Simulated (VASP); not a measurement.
Data:

```xyz
32
Lattice="8.0715 0.0000 0.0000 0.0000 8.0715 0.0000 0.0000 0.0000 8.0715" Properties=species:S:1:pos:R:3 pbc="T T T"
Al     4.0358     0.0000     0.0000
Al     6.0536     2.0179     0.0000
Al     6.0536     0.0000     2.0179
Al     0.0000     0.0000     0.0000
Al     2.0179     2.0179     0.0000
Al     4.0358     4.0358     0.0000
Al     6.0536     6.0536     0.0000
Al     2.0179     0.0000     2.0179
Al     4.0660     2.0647     2.0012
Al     6.0515     4.0038     2.0580
Al     4.0358     0.0000     4.0358
Al     6.0632     1.9721     4.0681
Al     6.0536     0.0000     6.0536
Al     0.0000     4.0358     0.0000
Al     2.0179     6.0536     0.0000
Al     0.0000     2.0179     2.0179
Al     2.0382     3.9898     2.0358
Al     4.0277     6.0938     2.0622
Al     0.0000     0.0000     4.0358
Al     2.0266     2.0011     4.0333
Al     6.0898     6.0373     4.0548
Al     2.0179     0.0000     6.0536
Al     4.0455     2.0617     6.1000
Al     6.0876     4.0782     6.0620
Al     0.0000     6.0536     2.0179
Al     0.0000     4.0358     4.0358
Al     2.0164     6.0361     3.9996
Al     0.0000     2.0179     6.0536
Al     2.0006     3.9965     6.0258
Al     4.0522     6.0231     6.0160
Al     0.0000     6.0536     6.0536
Cu     4.0301     4.0587     4.0487
```

Computed with PBE GGA, VASP's PBE PAW potentials (set 64) (plane waves; VASP 6.6.1). Settings: PREC = Normal, LREAL = Auto, ISYM = 0, EDIFF = 1E-5, 400 eV cut-off, 3×3×3 Γ-centred mesh, first-order Methfessel-Paxton smearing of 0.10 eV, potentials Al Cu.

The ions are relaxed. Which structure does the run end with?

```xyz
32
Lattice="8.0715 0.0000 0.0000 0.0000 8.0715 0.0000 0.0000 0.0000 8.0715" Properties=species:S:1:pos:R:3 pbc="T T T"
Al     4.0392     8.0709     0.0014
Al     6.0459     2.0317     0.0052
Al     6.0464     8.0714     2.0330
Al     0.0037     8.0692     0.0018
Al     2.0325     2.0295     0.0024
Al     4.0401     4.0375     0.0038
Al     6.0425     6.0407     0.0031
Al     2.0328     8.0682     2.0275
Al     4.0398     2.0311     2.0357
Al     6.0381     4.0355     2.0435
Al     4.0399     8.0713     4.0392
Al     6.0399     2.0308     4.0439
Al     6.0425     8.0677     6.0486
Al     0.0040     4.0342     0.0049
Al     2.0362     6.0405     0.0007
Al     0.0042     2.0252     2.0337
Al     2.0406     4.0309     2.0374
Al     4.0386     6.0397     2.0418
Al     0.0043     8.0696     4.0380
Al     2.0405     2.0307     4.0371
Al     6.0472     6.0378     4.0401
Al     2.0370     8.0702     6.0444
Al     4.0410     2.0389     6.0442
Al     6.0473     4.0396     6.0421
Al     0.0047     6.0384     2.0283
Al     0.0042     4.0313     4.0388
Al     2.0336     6.0349     4.0336
Al     0.0056     2.0211     6.0449
Al     2.0344     4.0333     6.0391
Al     4.0391     6.0306     6.0330
Al     0.0044     6.0391     6.0456
Cu     4.0384     4.0410     4.0421
```

The relaxation takes 9 ionic steps, with the cell held fixed.

The cell is a supercell with a defect, built from Al (fcc): Cu_Al. The run is not spin-polarised, so no state with unpaired spins was tried.
